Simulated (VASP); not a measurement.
Data:

```xyz
64
Lattice="10.9371 0.0000 0.0000 0.0000 10.9371 0.0000 0.0000 0.0000 10.9371" Properties=species:S:1:pos:R:3 pbc="T T T"
Si     5.4685     0.0000     0.0000
Si     6.8357     1.3671     1.3671
Si     8.2028     2.7343     0.0000
Si     9.5699     4.1014     1.3671
Si     8.2028     0.0000     2.7343
Si     9.5699     1.3671     4.1014
Si     0.0000     0.0000     0.0000
Si     1.3671     1.3671     1.3671
Si     2.7343     2.7343     0.0000
Si     4.1014     4.1014     1.3671
Si     5.4685     5.4685     0.0000
Si     6.8357     6.8357     1.3671
Si     8.2028     8.2028     0.0000
Si     9.5699     9.5699     1.3671
Si     2.7343     0.0000     2.7343
Si     4.1014     1.3671     4.1014
Si     5.4685     2.7343     2.7343
Si     6.8404     4.1485     4.1414
Si     8.2028     5.4685     2.7343
Si     9.5699     6.8357     4.1014
Si     5.4685     0.0000     5.4685
Si     6.8357     1.3671     6.8357
Si     8.2028     2.7343     5.4685
Si     9.5699     4.1014     6.8357
Si     8.2028     0.0000     8.2028
Si     9.5699     1.3671     9.5699
Si     0.0000     5.4685     0.0000
Si     1.3671     6.8357     1.3671
Si     2.7343     8.2028     0.0000
Si     4.1014     9.5699     1.3671
Si     0.0000     2.7343     2.7343
Si     1.3671     4.1014     4.1014
Si     2.7343     5.4685     2.7343
Si     4.1121     6.8549     4.1055
Si     5.4685     8.2028     2.7343
Si     6.8357     9.5699     4.1014
Si     0.0000     0.0000     5.4685
Si     1.3671     1.3671     6.8357
Si     2.7343     2.7343     5.4685
Si     4.1136     4.1486     6.8524
Si     6.8117     6.7944     6.8532
Si     8.2028     8.2028     5.4685
Si     9.5699     9.5699     6.8357
Si     2.7343     0.0000     8.2028
Si     4.1014     1.3671     9.5699
Si     5.4685     2.7343     8.2028
Si     6.8357     4.1014     9.5699
Si     8.2028     5.4685     8.2028
Si     9.5699     6.8357     9.5699
Si     0.0000     8.2028     2.7343
Si     1.3671     9.5699     4.1014
Si     0.0000     5.4685     5.4685
Si     1.3671     6.8357     6.8357
Si     2.7343     8.2028     5.4685
Si     4.1014     9.5699     6.8357
Si     0.0000     2.7343     8.2028
Si     1.3671     4.1014     9.5699
Si     2.7343     5.4685     8.2028
Si     4.1014     6.8357     9.5699
Si     5.4685     8.2028     8.2028
Si     6.8357     9.5699     9.5699
Si     0.0000     8.2028     8.2028
Si     1.3671     9.5699     9.5699
Co     5.4632     5.4408     5.5074
```
Starting moments (μB, in the order of the record's atoms Si Si Si Si Si Si Si Si Si Si Si Si Si Si Si Si Si Si Si Si Si Si Si Si Si Si Si Si Si Si Si Si Si Si Si Si Si Si Si Si Si Si Si Si Si Si Si Si Si Si Si Si Si Si Si Si Si Si Si Si): 0.0 0.0 0.0 0.0 0.0 0.0 0.0 0.0 0.0 0.0 0.0 0.0 0.0 0.0 0.0 0.0 0.0 0.0 0.0 0.0 0.0 0.0 0.0 0.0 0.0 0.0 0.0 0.0 0.0 0.0 0.0 0.0 0.0 0.0 0.0 0.0 0.0 0.0 0.0 0.0 0.0 0.0 0.0 0.0 0.0 0.0 0.0 0.0 0.0 0.0 0.0 0.0 0.0 0.0 0.0 0.0 0.0 0.0 0.0 0.0. The remaining Si atoms start at 0.0 and the Co atom at 3.0.

These are PBE GGA, VASP's PBE PAW potentials (set 64) (plane waves; VASP) values and carry that method's errors. Run with PREC = Normal, LREAL = Auto, ISYM = 0, EDIFF = 1E-5, 400 eV cut-off, 1×1×1 Γ-centred mesh, Gaussian smearing of 0.050 eV, potentials Si Co.

The supercell is sampled at Γ alone, which is coarse: total energies, pressure and levels can be off, energies of defects by several tenths of an eV.

Task: The ions are relaxed. Give the cell that the relaxation ends in.

Result: 
```xyz
64
Lattice="10.9371 0.0000 0.0000 0.0000 10.9371 0.0000 0.0000 0.0000 10.9371" Properties=species:S:1:pos:R:3 pbc="T T T"
Si     5.4710     0.0024     0.0027
Si     6.8502     1.3612     1.3780
Si     8.2168     2.7229     0.0052
Si     9.5855     4.0898     1.3724
Si     8.2046    10.9297     2.7478
Si     9.5517     1.3865     4.1071
Si     0.0017     0.0024     0.0025
Si     1.3665     1.3624     1.3819
Si     2.7208     2.7227    10.9350
Si     4.0966     4.0959     1.3502
Si     5.4698     5.4715     0.0012
Si     6.8458     6.8450     1.3492
Si     8.2150     8.2182    10.9287
Si     9.5767     9.5748     1.3762
Si     2.7377     0.0072     2.7533
Si     4.1117     1.3860     4.1103
Si     5.4669     2.7507     2.7280
Si     6.7442     4.2127     4.0959
Si     8.1988     5.4731     2.7179
Si     9.5595     6.8284     4.1032
Si     5.4699     0.0042     5.4708
Si     6.8266     1.3876     6.8323
Si     8.1505     2.7908     5.4613
Si     9.5572     4.1101     6.8316
Si     8.1990     0.0055     8.1866
Si     9.5703     1.3586     9.5602
Si    10.9367     5.4765     0.0028
Si     1.3651     6.8485     1.3816
Si     2.7233     8.2177     0.0088
Si     4.0918     9.5818     1.3777
Si     0.0081     2.7335     2.7490
Si     1.3807     4.1095     4.1082
Si     2.7541     5.4618     2.7339
Si     4.2147     6.7340     4.1157
Si     5.4734     8.1894     2.7260
Si     6.8258     9.5583     4.1055
Si     0.0011     0.0034     5.4721
Si     1.3856     1.3863     6.8363
Si     2.7856     2.7884     5.4800
Si     4.1893     4.2051     6.8534
Si     6.7247     6.7320     6.8178
Si     8.1497     8.1501     5.4724
Si     9.5516     9.5541     6.8302
Si     2.7329    10.9283     8.1938
Si     4.0877     1.3570     9.5660
Si     5.4684     2.7459     8.2167
Si     6.8408     4.0950     9.5880
Si     8.1832     5.4624     8.2046
Si     9.5723     6.8472     9.5577
Si    10.9342     8.2059     2.7488
Si     1.3865     9.5535     4.1107
Si     0.0012     5.4715     5.4701
Si     1.3802     6.8292     6.8368
Si     2.7897     8.1488     5.4661
Si     4.1111     9.5584     6.8331
Si    10.9269     2.7325     8.1935
Si     1.3492     4.0888     9.5710
Si     2.7345     5.4711     8.2251
Si     4.0926     6.8424     9.5897
Si     5.4632     8.1852     8.2083
Si     6.8441     9.5790     9.5604
Si     0.0025     8.2047     8.1912
Si     1.3598     9.5729     9.5632
Co     5.4605     5.4462     5.4735
``` The cell ends with 0.99 μB, on the first 30 sites 0.01 0.01 0.00 0.01 0.00 0.00 0.00 0.00 0.00 0.00 0.00 0.00 0.00 0.00 0.00 0.00 0.00 0.02 0.01 0.00 0.00 0.00 0.00 0.00 0.00 0.00 0.01 0.01 0.00 0.01 μB.

Task: How much energy does the relaxation gain?

Result: The energy (σ→0) changes by -3.9 meV/atom, in 16 ionic steps.

| step | E(σ→0) (eV) | max force (eV/Å) | pressure (GPa) | volume (Å³) |
|---|---|---|---|---|
| 1 | -341.4726 | 0.996 | 0.12 | 1308.29 |
| 2 | -341.5916 | 0.610 | 0.07 | 1308.29 |
| 3 | -341.6235 | 0.302 | 0.04 | 1308.29 |
| 4 | -341.6605 | 0.159 | 0.04 | 1308.29 |
| 5 | -341.6652 | 0.197 | 0.04 | 1308.29 |
| 6 | -341.6829 | 0.144 | 0.05 | 1308.29 |
| 7 | -341.6868 | 0.155 | 0.04 | 1308.29 |
| 8 | -341.6970 | 0.094 | 0.06 | 1308.29 |
| 9 | -341.7003 | 0.129 | 0.06 | 1308.29 |
| 10 | -341.7080 | 0.084 | 0.06 | 1308.29 |
| 11 | -341.7112 | 0.073 | 0.06 | 1308.29 |
| 12 | -341.7161 | 0.040 | 0.06 | 1308.29 |
| 13 | -341.7166 | 0.048 | 0.06 | 1308.29 |
| 14 | -341.7187 | 0.030 | 0.06 | 1308.29 |
| 15 | -341.7193 | 0.045 | 0.05 | 1308.29 |
| 16 | -341.7208 | 0.024 | 0.05 | 1308.29 |

The cell is a supercell with a defect, built from Si (diamond): Co_Si.
